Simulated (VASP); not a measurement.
```xyz
2
Lattice="0.0000 3.3069 3.3069 3.3069 0.0000 3.3069 3.3069 3.3069 0.0000" Properties=species:S:1:pos:R:3 pbc="T T T"
Sn     0.0000     0.0000     0.0000
Sn     1.6535     1.6535     1.6535
```

The numbers are results of PBE GGA with D3 dispersion (zero damping), VASP's PBE PAW potentials (set 64) (plane waves; VASP 6.6.1), not measurements. Run with 520 eV cut-off, 11×11×11 Γ-centred mesh, tetrahedra with Blöchl corrections, potentials Sn_d.

Unless said otherwise, spin-orbit coupling is left out, though it shifts the bands of the heavy elements here.

### Question
Tabulate the total density of states (states/eV per cell) against energy (eV; zero at the valence-band maximum or, without a gap, the Fermi level).

### Answer

```
E (eV) | DOS (states/eV)
    -9.89 | #### 0.35
    -9.77 | ##### 0.42
    -9.54 | ###### 0.53
    -9.42 | ####### 0.60
    -9.19 | ######## 0.72
    -9.07 | ######### 0.79
    -8.84 | ############ 1.03
    -8.73 | ############## 1.26
    -8.50 | ############## 1.19
    -8.38 | ############# 1.11
    -8.15 | ########### 0.94
    -8.03 | ########## 0.87
    -7.92 | ######### 0.78
    -7.68 | ####### 0.64
    -7.57 | ##### 0.44
    -7.34 |  0.00
    -7.22 |  0.03
    -6.99 | ###### 0.49
    -6.87 | ####### 0.61
    -6.64 | ######## 0.73
    -6.53 | ######### 0.82
    -6.29 | ########### 1.00
    -6.18 | ############## 1.19
    -6.06 | ################ 1.36
    -5.83 | ######### 0.80
    -5.71 | ######## 0.70
    -5.48 | ###### 0.57
    -5.37 | ###### 0.51
    -5.14 | ##### 0.41
    -5.02 | #### 0.39
    -4.79 | #### 0.33
    -4.67 | #### 0.31
    -4.44 | ### 0.25
    -4.33 | ### 0.23
    -4.21 | ## 0.22
    -3.98 | ## 0.19
    -3.86 | ## 0.17
    -3.63 | ## 0.14
    -3.51 | # 0.12
    -3.28 | # 0.11
    -3.17 | #### 0.36
    -2.93 | ###################### 1.94
    -2.82 | ################### 1.67
    -2.59 | ################ 1.42
    -2.47 | ################## 1.61
    -2.24 | ####################### 2.00
    -2.12 | ####################### 2.03
    -2.01 | ###################### 1.95
    -1.77 | ##################### 1.83
    -1.66 | #################### 1.78
    -1.43 | ################### 1.64
    -1.31 | ################## 1.60
    -1.08 | ################ 1.41
    -0.96 | ############ 1.05
    -0.73 | ####### 0.65
    -0.62 | ###### 0.52
    -0.39 | ### 0.30
    -0.27 | ## 0.21
    -0.15 | ## 0.16
     0.08 |  0.04
     0.20 | # 0.08
     0.43 | ## 0.21
     0.54 | ### 0.30
     0.77 | ###### 0.54
     0.89 | ######### 0.82
     1.12 | ################ 1.40
     1.24 | ##################### 1.87
     1.47 | ############################## 2.62
     1.58 | ##################### 1.80
     1.70 | ############## 1.26
     1.93 | ############### 1.27
     2.05 | ############## 1.23
     2.28 | ############# 1.13
     2.40 | ############## 1.22
     2.63 | ############# 1.13
     2.74 | ############# 1.10
     2.98 | ##################### 1.88
     3.09 | ########################### 2.37
     3.32 | ################## 1.60
     3.44 | ################ 1.44
```
Within 2 eV below the Fermi level the largest weight inside VASP's projection spheres is Sn p.

The compound is Sn in the diamond structure, grey tin, stable below 13 °C. It was relaxed first, which changed the volume by +6 %.
